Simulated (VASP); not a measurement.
# Au, surface energy: which settings are enough?

Au, slab, 8 atoms in the cell. PBE; PAW potentials Au (PBE set). VASP 6.6.1.

Wanted: surface energy within 0.02 J/m²; top spacing change within 0.8 % of the bulk spacing; face levels within 0.05 eV.

Crystal: Au, Fm-3m; Vacuum (Å): 12; k-point spacing in the plane (1/Å): 0.25; Face: (1 0 0).

Face levels: vacuum level at each face, counted from the Fermi level.

The series start from free planes on each face: 2; EDIFFG: -0.02; SCF threshold EDIFF (eV): 1e-6; ionic algorithm: IBRION 2; LREAL: .FALSE.; Cutoff ENCUT (eV): 300; atomic planes: 5. Each series keeps the choices made before it, and each single choice may use up half of a tolerance. Times cover all steps of a run.

## Free planes on each face

| Free planes on each face | Surface energy (J/m²) | Top spacing change (% of the bulk spacing) | Face levels, largest deviation (eV) | Time (s) |
|---|---|---|---|---|
| 1 | 0.891 | -0.46 | 0.007 | 28 |
| 2 | 0.890 | -0.78 | 0.000 | 27 |
| all (reference) | 0.890 | -0.78 | 0.000 | 28 |

Chosen: 1, the loosest value from which every tighter one stays within half of the tolerance.

## EDIFFG

| EDIFFG | Surface energy (J/m²) | Top spacing change (% of the bulk spacing) | Face levels, largest deviation (eV) | Time (s) |
|---|---|---|---|---|
| -0.1 | 0.891 | 0.00 | 0.004 | 22 |
| -0.05 | 0.891 | 0.00 | 0.004 | 22 |
| -0.02 | 0.891 | -0.46 | 0.002 | 28 |
| -0.01 | 0.891 | -0.70 | 0.000 | 36 |
| -0.005 (reference) | 0.891 | -0.70 | 0.000 | 37 |

Chosen: -0.02.

## SCF threshold EDIFF (eV)

| SCF threshold EDIFF (eV) | Surface energy (J/m²) | Top spacing change (% of the bulk spacing) | Face levels, largest deviation (eV) | Time (s) |
|---|---|---|---|---|
| 0.0001 | 0.891 | -0.12 | 0.010 | 17 |
| 1e-5 | 0.891 | -0.47 | 0.004 | 22 |
| 1e-6 | 0.891 | -0.46 | 0.000 | 28 |
| 1e-7 (reference) | 0.891 | -0.46 | 0.000 | 31 |

Chosen: 0.0001.

## Ionic algorithm

| Ionic algorithm | Surface energy (J/m²) | Top spacing change (% of the bulk spacing) | Face levels, largest deviation (eV) | Time (s) |
|---|---|---|---|---|
| IBRION 2 | 0.891 | -0.12 | 0.000 | 17 |
| IBRION 1 | 0.891 | -0.12 | 0.000 | 17 |
| IBRION 1, MAXMIX 40 | 0.891 | -0.63 | 0.008 | 20 |
| IBRION 2, POTIM 0.2 | 0.891 | -0.17 | 0.002 | 18 |
| IBRION 3 | 0.891 | -0.17 | 0.002 | 18 |

Chosen: IBRION 2; no other choice that stays within half of the tolerance saves 30 % of the time.

## LREAL

| LREAL | Surface energy (J/m²) | Top spacing change (% of the bulk spacing) | Face levels, largest deviation (eV) | Time (s) |
|---|---|---|---|---|
| .FALSE. | 0.891 | -0.12 | 0.000 | 17 |
| Auto | 0.889 | -0.11 | 0.000 | 23 |

Chosen: .FALSE..

## Cutoff ENCUT (eV)

| Cutoff ENCUT (eV) | Surface energy (J/m²) | Top spacing change (% of the bulk spacing) | Face levels, largest deviation (eV) | Time (s) |
|---|---|---|---|---|
| 230 | 0.891 | -0.10 | 0.002 | 11 |
| 260 | 0.890 | -0.12 | 0.002 | 11 |
| 300 | 0.891 | -0.12 | 0.002 | 17 |
| 340 (reference) | 0.891 | -0.12 | 0.000 | 18 |

Chosen: 230.

## Atomic planes

| Atomic planes | Surface energy (J/m²) | Top spacing change (% of the bulk spacing) | Face levels, largest deviation (eV) | Time (s) |
|---|---|---|---|---|
| 3 | 0.914 | -1.38 | 0.062 | 9.9 |
| 5 | 0.891 | -0.10 | 0.079 | 11 |
| 6 | 0.876 | -1.27 | 0.086 | 18 |
| 8 (reference) | 0.865 | -0.23 | 0.000 | 22 |

Chosen: 8; the next looser run is off by more than half of the tolerance, so convergence isn't shown beyond this value.

## All choices together

| Input | Surface energy (J/m²) | Top spacing change (% of the bulk spacing) | Face levels, largest deviation (eV) | Time (s) |
|---|---|---|---|---|
| program defaults, thin vacuum, coarse mesh (naive) | 0.934 | -3.16 | 0.063 | 7.4 |
| chosen settings | 0.865 | -0.23 | 0.012 | 22 |
| reference settings throughout | 0.864 | -0.97 | 0.000 | 156 |

The chosen settings stay within the tolerance of the reference run, but the reference itself isn't shown to be converged in: atomic planes.

Values of the reference run: Face levels: 5.255, 5.255 eV.

## The input

INCAR.step1:
```
SYSTEM = Au
  ALGO = Normal
  EDIFF = 1E-4
  ENCUT = 230
  GGA = PE
  ISMEAR = 1
  KPAR = 4
  LASPH = .True.
  LCHARG = .False.
  LREAL = .False.
  LWAVE = .False.
  NELM = 120
  PREC = Accurate
  SIGMA = 0.1
```

INCAR.step3, as INCAR.step1 but for:
```
+ DIPOL = 0.5 0.5 0.5
+ EDIFFG = -0.02
+ IBRION = 2
+ IDIPOL = 3
+ ISIF = 2
+ LDIPOL = .True.
+ LVACPOTAV = .True.
+ LVHAR = .True.
+ NSW = 80
```

KPOINTS.step1:
```
Automatic mesh
0
Gamma
  9 9 26
  0 0 0
```

KPOINTS.step2:
```
Automatic mesh
0
Gamma
  9 9 1
  0 0 0
```

POSCAR.step1:
```
Au
1.0
    2.9335824181      0.0000000000      0.0000000000
    0.0000000000      2.9335824181      0.0000000000
    1.4667912091      1.4667912091      2.0743560210
Au
1
Direct
    0.0000000000      0.0000000000      0.0000000000
```

POSCAR.step2:
```
Au
1.0
    2.9335824181      0.0000000000      0.0000000000
    0.0000000000      2.9335824181      0.0000000000
    0.0000000000      0.0000000000     26.5204921462
Au
8
Direct
    0.2500000000      0.2500000000      0.2262401454
    0.7500000000      0.7500000000      0.3044572468
    0.2500000000      0.2500000000      0.3826743480
    0.7500000000      0.7500000000      0.4608914493
    0.2500000000      0.2500000000      0.5391085507
    0.7500000000      0.7500000000      0.6173256520
    0.2500000000      0.2500000000      0.6955427532
    0.7500000000      0.7500000000      0.7737598546
```

POSCAR.step3:
```
Au
1.0
    2.9335824181      0.0000000000      0.0000000000
    0.0000000000      2.9335824181      0.0000000000
    0.0000000000      0.0000000000     26.5204921462
Au
8
Selective dynamics
Direct
    0.2500000000      0.2500000000      0.2262401454  T T T
    0.7500000000      0.7500000000      0.3044572468  F F F
    0.2500000000      0.2500000000      0.3826743480  F F F
    0.7500000000      0.7500000000      0.4608914493  F F F
    0.2500000000      0.2500000000      0.5391085507  F F F
    0.7500000000      0.7500000000      0.6173256520  F F F
    0.2500000000      0.2500000000      0.6955427532  F F F
    0.7500000000      0.7500000000      0.7737598546  T T T
```

Commands (each step's output is kept before the next begins):
```
cat potpaw_PBE.64/Au/POTCAR > POTCAR
cp INCAR.step1 INCAR
cp KPOINTS.step1 KPOINTS
cp POSCAR.step1 POSCAR
mpirun -np 4 vasp_std > vasp.out
rm WAVECAR CHG
cp KPOINTS.step2 KPOINTS
cp POSCAR.step2 POSCAR
mpirun -np 4 vasp_std > vasp.out
rm WAVECAR CHG
cp INCAR.step3 INCAR
cp POSCAR.step3 POSCAR
mpirun -np 4 vasp_std > vasp.out
```

The chosen input took VASP 6.6.1 22 s on 4 cores (Intel Xeon 6975P-C (Granite Rapids)), a shared host.

## An input that fails: cell shape and volume relaxed with vacuum in the cell

It ends without the result that was asked for.

Changes against the starting input:
```
(step 3)
- NSW = 80
- ISIF = 2
+ NSW = 30
+ ISIF = 3
```
